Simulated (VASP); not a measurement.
Level of theory: PBE GGA, VASP's PBE PAW potentials (set 64) (plane waves; VASP).

VASP input:

**POSCAR**
```
SnS2
5.90
  0.3093220339  -0.5357615254   0.0000000000
  0.3093220339   0.5357615254   0.0000000000
  0.0000000000   0.0000000000   1.0000000000
Sn S
1 2
direct
  0.0000000000   0.0000000000   0.0000000000
  0.3333330000   0.6666670000   0.2500000000
  0.6666670000   0.3333330000   0.7500000000
```

### INCAR
```
SYSTEM = SnS2
PREC = Accurate; ENCUT = 400; LREAL = F
LASPH = T
EDIFF = 1E-6; NELM = 100; ALGO = Normal
LMAXMIX = 4
ISMEAR = 0; SIGMA = 0.05
GGA = PE
ISIF = 2
LWAVE = F; LCHARG = F
```

### KPOINTS
```
kpoints
0
M
10 10 5
0 0 0
```

POTCAR, in this order: Sn_d S (PBE.64 set). Program: vasp_std.

The resulting files:

OSZICAR:
```
       N       E                     dE             d eps       ncg     rms          rms(c)
DAV:   1     0.181272402672E+03    0.18127E+03   -0.11121E+04  4803   0.153E+03
DAV:   2     0.515927071382E+01   -0.17611E+03   -0.17296E+03  5274   0.366E+02
DAV:   3    -0.131185178901E+02   -0.18278E+02   -0.17704E+02  6016   0.115E+02
DAV:   4    -0.136464716431E+02   -0.52795E+00   -0.52747E+00  6119   0.211E+01
DAV:   5    -0.136609092985E+02   -0.14438E-01   -0.14436E-01  7346   0.333E+00    0.876E+00
DAV:   6    -0.131823612595E+02    0.47855E+00   -0.11780E+00  7199   0.124E+01    0.635E+00
DAV:   7    -0.131573314873E+02    0.25030E-01   -0.30405E-01  6357   0.387E+00    0.202E+00
DAV:   8    -0.131567053138E+02    0.62617E-03   -0.28313E-02  6312   0.182E+00    0.662E-01
DAV:   9    -0.131571239497E+02   -0.41864E-03   -0.25359E-03  6190   0.410E-01    0.149E-01
DAV:  10    -0.131571175356E+02    0.64141E-05   -0.33027E-04  6967   0.158E-01    0.785E-02
DAV:  11    -0.131571714494E+02   -0.53914E-04   -0.79686E-05  5697   0.590E-02    0.180E-02
DAV:  12    -0.131571727428E+02   -0.12934E-05   -0.35317E-06  6448   0.149E-02    0.159E-02
DAV:  13    -0.131571747188E+02   -0.19760E-05   -0.41993E-06  5510   0.165E-02    0.380E-03
DAV:  14    -0.131571747064E+02    0.12351E-07   -0.12014E-07  3670   0.279E-03
   1 F= -.13157175E+02 E0= -.13157175E+02  d E =-.391326E-13
```

OUTCAR:
```
------------------------ aborting loop because EDIFF is reached ----------------------------------------
  FORCE on cell =-STRESS in cart. coord.  units (eV):
  Direction    XX          YY          ZZ          XY          YZ          ZX
  --------------------------------------------------------------------------------------
  Total        1.3973281      1.3973283      1.2204961      0.0000000      0.0000000      0.0000000
  in kB       32.8882339     32.8882396     28.7262265      0.0000000      0.0000000      0.0000000
  external PRESSURE =      31.5009000 kB  Pullay stress =       0.0000000 kB
  volume of cell :       68.07
      direct lattice vectors                 reciprocal lattice vectors
     1.825000000 -3.160993000  0.000000000     0.273972603 -0.158178142  0.000000000
     1.825000000  3.160993000  0.000000000     0.273972603  0.158178142  0.000000000
     0.000000000  0.000000000  5.900000000     0.000000000  0.000000000  0.169491525
  FREE ENERGIE OF THE ION-ELECTRON SYSTEM (eV)
  ---------------------------------------------------
  free  energy   TOTEN  =       -13.1571747064 eV

  energy  without entropy=      -13.1571747064  energy(sigma->0) =      -13.15717471
```
(Selected blocks of OUTCAR.)

The compound is SnS2 in the 1T layered structure. The cell was not relaxed at this level. The run is one of a series of settings (KPOINTS 10×10×5 Monkhorst-Pack mesh against the base run), some of them coarse on purpose.
